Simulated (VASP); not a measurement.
# SrMg3 (Fm-3m) in VASP: single point with PBEsol

Aim: the single point of SrMg3 with PBEsol.

Program: VASP 6.6.1. These are calculated values, not measurements. Logs are shortened: lines on timing, memory, paths and dates and some standing lists are left out, and cuts for length are marked.

## Step 1: The cell of the first run

Symmetry: Fm-3m, No. 225, cubic system. The conventional cell has a = 7.672 Å, b = 7.672 Å, c = 7.672 Å, α = 90.00°, β = 90.00°, γ = 90.00°. Within 4.4 Å of Sr (site symmetry m-3m) lie 14 Mg at 3.32 to 3.84 Å. Mg (site symmetry m-3m) has 8 Mg at 3.32 Å and 6 Sr at 3.84 Å within 4.4 Å. Mg (site symmetry -43m) has 4 Sr at 3.32 Å and 10 Mg at 3.32 to 3.84 Å within 4.4 Å.

## Step 2: Single point, PBEsol

Contents of INCAR:

```
ALGO     = Normal         # electronic algorithm
EDIFF    = 1E-6           # SCF threshold, eV
ENCUT    = 600            # plane-wave cutoff, eV
GGA      = PS             # functional
GGA_COMPAT= False        
ISIF     = 2              # what is computed and relaxed
ISMEAR   = 0              # smearing method
LASPH    = True           # aspherical terms in the spheres
LCHARG   = True           # write CHGCAR
LELF     = True           # ELF
LREAL    = False          # projectors in reciprocal space
LVHAR    = True         
LWAVE    = False          # write WAVECAR
NBANDS   = 16             # bands
NELM     = 120            # most SCF steps
PREC     = Accurate       # precision mode
SIGMA    = 0.1            # smearing width, eV
```

Contents of KPOINTS:

```
k-points
0
Gamma
  4 4 4
```

Contents of POSCAR:

```
SrMg3
1.0
    0.0000000000      3.8362432187      3.8362432187
    3.8362432187      0.0000000000      3.8362432187
    3.8362432187      3.8362432187      0.0000000000
Sr Mg
1 3
Direct
    0.0000000000      0.0000000000      0.0000000000
    0.5000000000      0.5000000000      0.5000000000
    0.2500000000      0.2500000000      0.2500000000
    0.7500000000      0.7500000000      0.7500000000
```

Potentials or basis: VASP PAW PBE potentials, release 64 (Sr_sv, Mg).

Run with:

```sh
cat potpaw_PBE.64/Sr_sv/POTCAR potpaw_PBE.64/Mg/POTCAR > POTCAR
mpirun -np 1 vasp_std > vasp.out
```

OUTCAR:

```text
EDIFF = 1E-6
   ENCUT = 600
   GGA = PS
   ISIF = 2
   ISMEAR = 0
   LASPH = True
   LREAL = False
   NELM = 120
   PREC = Accurate

 ion  position               nearest neighbor table
   1  0.000  0.000  0.000-   4 3.32   4 3.32   4 3.32   3 3.32   4 3.32   3 3.32   3 3.32   3 3.32
                             2 3.84   2 3.84   2 3.84   2 3.84   2 3.84   2 3.84
   2  0.500  0.500  0.500-   3 3.32   3 3.32   3 3.32   3 3.32   4 3.32   4 3.32   4 3.32   4 3.32
                             1 3.84   1 3.84   1 3.84   1 3.84   1 3.84   1 3.84
   3  0.250  0.250  0.250-   1 3.32   1 3.32   1 3.32   1 3.32   2 3.32   2 3.32   2 3.32   2 3.32

   4  0.750  0.750  0.750-   2 3.32   2 3.32   2 3.32   1 3.32   2 3.32   1 3.32   1 3.32   1 3.32

  LATTYP: Found a face centered cubic cell.
 ALAT       =     7.6724864374

  Lattice vectors:

 A1 = (   0.0000000000,   3.8362432187,   3.8362432187)
 A2 = (   3.8362432187,   0.0000000000,   3.8362432187)
 A3 = (   3.8362432187,   3.8362432187,   0.0000000000)

Analysis of symmetry for initial positions (statically):
=====================================================================
 Subroutine PRICEL returns:
 Original cell was already a primitive cell.

 Routine SETGRP: Setting up the symmetry group for a
 face centered cubic supercell.

 Subroutine GETGRP returns: Found 48 space group operations
 (whereof 48 operations were pure point group operations)
 out of a pool of 48 trial point group operations.

The static configuration has the point symmetry O_h .

Analysis of symmetry for dynamics (positions and initial velocities):
=====================================================================
 Subroutine PRICEL returns:
 Original cell was already a primitive cell.

 Routine SETGRP: Setting up the symmetry group for a
 face centered cubic supercell.

 Subroutine GETGRP returns: Found 48 space group operations
 (whereof 48 operations were pure point group operations)
 out of a pool of 48 trial point group operations.

The dynamic configuration has the point symmetry O_h .

 Subroutine INISYM returns: Found 48 space group operations
 (whereof 48 operations are pure point group operations),
 and found     1 'primitive' translations

----------------------------------------------------------------------------------------

                                     Primitive cell

[... 77 lines left out ...]
   EDIFF  = 0.1E-05   stopping-criterion for ELM
   LREAL  =      F    real-space projection
   EDIFFG = 0.1E-04   stopping-criterion for IOM
   NSW    =      0    number of steps for IOM
   IBRION =     -1    ionic relax: 0-MD 1-quasi-New 2-CG
   NFREE  =      0    steps in history (QN), initial steepest desc. (CG)
   ISIF   =      2    stress and relaxation
   ISYM   =      2    0-nonsym 1-usesym 2-fastsym
   POTIM  = 0.5000    time-step for ionic-motion
   TEBEG  =    0.0;   TEEND  =   0.0 temperature during run
   PSTRESS=    0.0 pullay stress
   NELECT =      16.0000    total number of electrons
   NUPDOWN=      -1.0000    fix difference up-down
   EMIN   =  10.00;   EMAX   =-10.00  energy-range for DOS
   EFERMI =   0.00;   METHOD = LEGACY
   ISMEAR =     0;   SIGMA  =   0.10  broadening in eV -4-tet -1-fermi 0-gaus
   EFERMI_NEDOS =   21; number of points for ismear=-14 and -15
   IALGO  =     38    algorithm
   IMIX   =      4    mixing-type and parameters
     AMIX     =   0.40;   BMIX     =  1.00
     AMIX_MAG =   1.60;   BMIX_MAG =  1.00
  volume/ion in A,a.u.               =      28.23       190.50
  Fermi-wavevector in a.u.,A,eV,Ry     =   0.853491  1.612863  9.911110  0.728446
  Thomas-Fermi vector in A             =   1.969941
   LORBIT       =      0    0 simple, 1 ext, 2 COOP (PROOUT), +10 PAW based schemes
   GGA     = PS    functional components
   LHFCALC =     F    Hartree Fock is set to
   AEXX    =    0.0000 exact exchange contribution
   IVDW    =     0    specifies the selected vdW correction
   LEPSILON=     F    determine dielectric tensor
   LRPA    =     F    only Hartree local field effects (RPA)
 non-spin polarized calculation
 Gauss-broadening in eV      SIGMA  =   0.10
  energy-cutoff  :      600.00
  volume of cell :      112.91
 maximum number of plane-waves:      3812
 NGX is ok and might be reduce to    48
   NGX = 21   NGY = 21   NGZ = 21

 number of electron      16.0000000 magnetization

 Free energy of the ion-electron system (eV)
  ---------------------------------------------------
  ext. energy  EPLUGINS =         0.00000000
  ---------------------------------------------------
  free energy    TOTEN  =        -6.94970216 eV

  energy without entropy =       -6.90737387  energy(sigma->0) =       -6.92853801

 E-fermi :   2.0914     XC(G=0):  -8.4099

 val. band max:        2.0760511962   @ k =   0.5000   0.2500   0.0000
 cond. band min:       2.1157966088   @ k =  -0.2500   0.2500   0.0000
 fundamental gap:      0.0397454127
 Fermi energy:         2.0914325275

 k-point     1 :       0.0000    0.0000    0.0000
  band No.  band energies     occupation
      1     -33.3292      2.00000
      2     -15.4198      2.00000
      3     -15.4198      2.00000
      4     -15.4198      2.00000
      5      -3.4994      2.00000
      6       2.1974      0.13398
[... 129 lines left out ...]
      3     -15.4365      2.00000
      4     -15.4291      2.00000
      5      -0.6881      2.00000
      6      -0.4208      2.00000
[... 8 lines left out ...]
     15       7.6905      0.00000
     16       7.6905      0.00000

------------------------ aborting loop because EDIFF is reached ----------------------------------------

  FORCE on cell =-STRESS in cart. coord.  units (eV):
  Direction    XX          YY          ZZ          XY          YZ          ZX
  --------------------------------------------------------------------------------------
  -------------------------------------------------------------------------------------
  Total       -0.2794298     -0.2794298     -0.2794298     -0.0000000     -0.0000000     -0.0000000
  in kB       -3.9649243     -3.9649243     -3.9649243     -0.0000000     -0.0000000     -0.0000000
  external PRESSURE =      -3.9649243 kB  Pullay stress =       0.0000000 kB

 VOLUME and BASIS-vectors are now :
 -----------------------------------------------------------------------------
  energy-cutoff  :      600.00
  volume of cell :      112.91
      direct lattice vectors                 reciprocal lattice vectors
     0.000000000  3.836243219  3.836243219    -0.130335845  0.130335845  0.130335845
     3.836243219  0.000000000  3.836243219     0.130335845 -0.130335845  0.130335845
     3.836243219  3.836243219  0.000000000     0.130335845  0.130335845 -0.130335845

 POSITION                                       TOTAL-FORCE (eV/Angst)
 -----------------------------------------------------------------------------------
      0.00000      0.00000      0.00000        -0.000000      0.000000     -0.000000
      3.83624      3.83624      3.83624        -0.000000      0.000000     -0.000000
      1.91812      1.91812      1.91812         0.000000      0.000000      0.000000
      5.75436      5.75436      5.75436        -0.000000     -0.000000     -0.000000
 -----------------------------------------------------------------------------------
    total drift:                                0.000000     -0.000000     -0.000000

  FREE ENERGIE OF THE ION-ELECTRON SYSTEM (eV)
  ---------------------------------------------------
  free  energy   TOTEN  =        -6.9497021612 eV

  energy  without entropy=       -6.9073738674  energy(sigma->0) =       -6.92853801
```

stdout:

```text
POSCAR found type information on POSCAR SrMg
 POSCAR found :  2 types and       4 ions
 scaLAPACK will be used
 -----------------------------------------------------------------------------
|                                                                             |
|                                                                             |
|     You enforced a specific xc type in the INCAR file but a different       |
|     I HOPE YOU KNOW WHAT YOU ARE DOING!                                     |
|                                                                             |
 -----------------------------------------------------------------------------

 LDA part: xc-table for (Slater+PW92), standard interpolation
 POSCAR, INCAR and KPOINTS ok, starting setup
 FFT: planning ... GRIDC
 FFT: planning ... GRID_SOFT
 FFT: planning ... GRID
 WAVECAR not read
 entering main loop
```

Run time: 28 s. Hardware: 1 thread of Intel Xeon 8481C, shared host; peak memory 0.31 GiB.

What came out:

```
Free energy            : -6.9497 eV
Pressure               : -0.4 GPa
Band gap on the k mesh : zero (bands 8 and 9 overlap by 0.49 eV)
```

Caveat: the PAW data sets were made with another functional, which shifts forces and pressure a little.

The gap in the log of VASP goes by the Fermi energy; the results here count the filled bands.